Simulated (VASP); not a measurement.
OSZICAR of a VASP run on AlSb:

File OSZICAR:
```
       N       E                     dE             d eps       ncg     rms          rms(c)
DAV:   1     0.784115459286E+03    0.78412E+03   -0.60954E+04   816   0.100E+03
DAV:   2    -0.163416109163E+03   -0.94753E+03   -0.90921E+03   944   0.174E+02
DAV:   3    -0.252461330142E+03   -0.89045E+02   -0.88168E+02   992   0.537E+01
DAV:   4    -0.254531729638E+03   -0.20704E+01   -0.20621E+01   960   0.941E+00
DAV:   5    -0.254586346227E+03   -0.54617E-01   -0.54528E-01  1080   0.171E+00    0.189E+01
DAV:   6    -0.251422593996E+03    0.31638E+01   -0.30758E+00   928   0.268E+00    0.115E+01
DAV:   7    -0.250226316122E+03    0.11963E+01   -0.35522E+00   928   0.294E+00    0.168E+00
DAV:   8    -0.250196727199E+03    0.29589E-01   -0.24502E-01   928   0.909E-01    0.357E-01
DAV:   9    -0.250197481090E+03   -0.75389E-03   -0.11354E-02   944   0.219E-01    0.163E-01
DAV:  10    -0.250197415759E+03    0.65332E-04   -0.34152E-04   968   0.411E-02    0.597E-02
DAV:  11    -0.250197518753E+03   -0.10299E-03   -0.73744E-05   904   0.191E-02    0.110E-02
DAV:  12    -0.250197516673E+03    0.20803E-05   -0.64993E-06   984   0.453E-03    0.460E-03
DAV:  13    -0.250197516621E+03    0.52097E-07   -0.10916E-06   920   0.187E-03    0.414E-04
DAV:  14    -0.250197516630E+03   -0.86129E-08   -0.36323E-08   512   0.420E-04
   1 F= -.25019752E+03 E0= -.25019752E+03  d E =-.261984E-12
 Found     2 degrees of freedom:
       N       E                     dE             d eps       ncg     rms          rms(c)
DAV:   1    -0.250196476427E+03    0.10402E-02   -0.23300E-02  1392   0.334E-01    0.925E-02
DAV:   2    -0.250196590122E+03   -0.11369E-03   -0.13719E-03  1656   0.637E-02    0.249E-02
DAV:   3    -0.250196585709E+03    0.44129E-05   -0.47864E-05  1656   0.154E-02    0.214E-02
DAV:   4    -0.250196582819E+03    0.28901E-05   -0.79147E-06  1632   0.582E-03    0.730E-03
DAV:   5    -0.250196582415E+03    0.40434E-06   -0.25695E-06  1632   0.377E-03    0.478E-03
DAV:   6    -0.250196582395E+03    0.19814E-07   -0.12021E-06  1576   0.204E-03    0.288E-03
DAV:   7    -0.250196582409E+03   -0.14106E-07   -0.16370E-07  1048   0.726E-04
   2 F= -.25019658E+03 E0= -.25019658E+03  d E =-.268779E-12
       N       E                     dE             d eps       ncg     rms          rms(c)
DAV:   1    -0.250196250811E+03    0.33158E-03   -0.76143E-02  1376   0.526E-01    0.154E-01
DAV:   2    -0.250196610188E+03   -0.35938E-03   -0.44060E-03  1656   0.115E-01    0.478E-02
DAV:   3    -0.250196592810E+03    0.17379E-04   -0.16565E-04  1664   0.285E-02    0.348E-02
DAV:   4    -0.250196583222E+03    0.95874E-05   -0.27436E-05  1648   0.117E-02    0.109E-02
DAV:   5    -0.250196582460E+03    0.76194E-06   -0.88783E-06  1648   0.682E-03    0.788E-03
DAV:   6    -0.250196582438E+03    0.22051E-07   -0.33253E-06  1568   0.323E-03    0.551E-03
DAV:   7    -0.250196582440E+03   -0.22310E-08   -0.27676E-07  1176   0.100E-03
   3 F= -.25019658E+03 E0= -.25019658E+03  d E =-.238940E-12
       N       E                     dE             d eps       ncg     rms          rms(c)
DAV:   1    -0.250196112164E+03    0.47027E-03   -0.92936E-02  1376   0.593E-01    0.884E-02
DAV:   2    -0.250196543010E+03   -0.43085E-03   -0.50921E-03  1624   0.120E-01    0.374E-02
DAV:   3    -0.250196523062E+03    0.19947E-04   -0.12980E-04  1648   0.250E-02    0.237E-02
DAV:   4    -0.250196515702E+03    0.73605E-05   -0.26807E-05  1600   0.983E-03    0.691E-03
DAV:   5    -0.250196514987E+03    0.71458E-06   -0.44400E-06  1632   0.419E-03    0.453E-03
DAV:   6    -0.250196514525E+03    0.46196E-06   -0.89448E-07  1632   0.208E-03    0.178E-03
DAV:   7    -0.250196514236E+03    0.28916E-06   -0.30151E-07  1384   0.139E-03    0.690E-04
DAV:   8    -0.250196514078E+03    0.15811E-06   -0.17071E-07  1008   0.996E-04    0.325E-04
DAV:   9    -0.250196513914E+03    0.16439E-06   -0.16172E-07  1216   0.111E-03    0.235E-04
DAV:  10    -0.250196513809E+03    0.10503E-06   -0.21685E-07  1232   0.118E-03    0.212E-04
DAV:  11    -0.250196513771E+03    0.37558E-07   -0.23920E-07  1240   0.124E-03
   4 F= -.25019651E+03 E0= -.25019651E+03  d E =-.268058E-12
       N       E                     dE             d eps       ncg     rms          rms(c)
DAV:   1    -0.250195815154E+03    0.69865E-03   -0.24416E-01  1456   0.839E-01    0.126E-01
DAV:   2    -0.250196590248E+03   -0.77509E-03   -0.10133E-02  1568   0.159E-01    0.556E-02
DAV:   3    -0.250196524557E+03    0.65691E-04   -0.32906E-04  1632   0.356E-02    0.298E-02
DAV:   4    -0.250196514253E+03    0.10305E-04   -0.65321E-05  1576   0.145E-02    0.961E-03
DAV:   5    -0.250196513996E+03    0.25652E-06   -0.51267E-06  1608   0.452E-03    0.803E-03
DAV:   6    -0.250196513815E+03    0.18085E-06   -0.80251E-07  1608   0.173E-03    0.144E-03
DAV:   7    -0.250196513786E+03    0.29619E-07   -0.18229E-07  1032   0.834E-04
   5 F= -.25019651E+03 E0= -.25019651E+03  d E =-.263831E-12
```

### Question
Which electronic solver shows in the log?

### Answer
It is blocked Davidson (ALGO = Normal, or the opening steps of other solvers). The INCAR had ALGO = Normal.

### Question
Can the final energy be trusted as converged?

### Answer
Electronically, yes: each of the five self-consistency cycles met its threshold. That doesn't test the cutoff or k-mesh. This is a finite-difference phonon run, so the last energy belongs to a cell with one atom displaced; the undisplaced crystal's energy is that of step 1. The settings were EDIFF = 1E-7, NELM = 100 (LDA (Ceperley-Alder, Perdew-Zunger), plane waves, VASP's LDA PAW potentials (set 64)).

The cell is a supercell, built from AlSb (zinc blende).
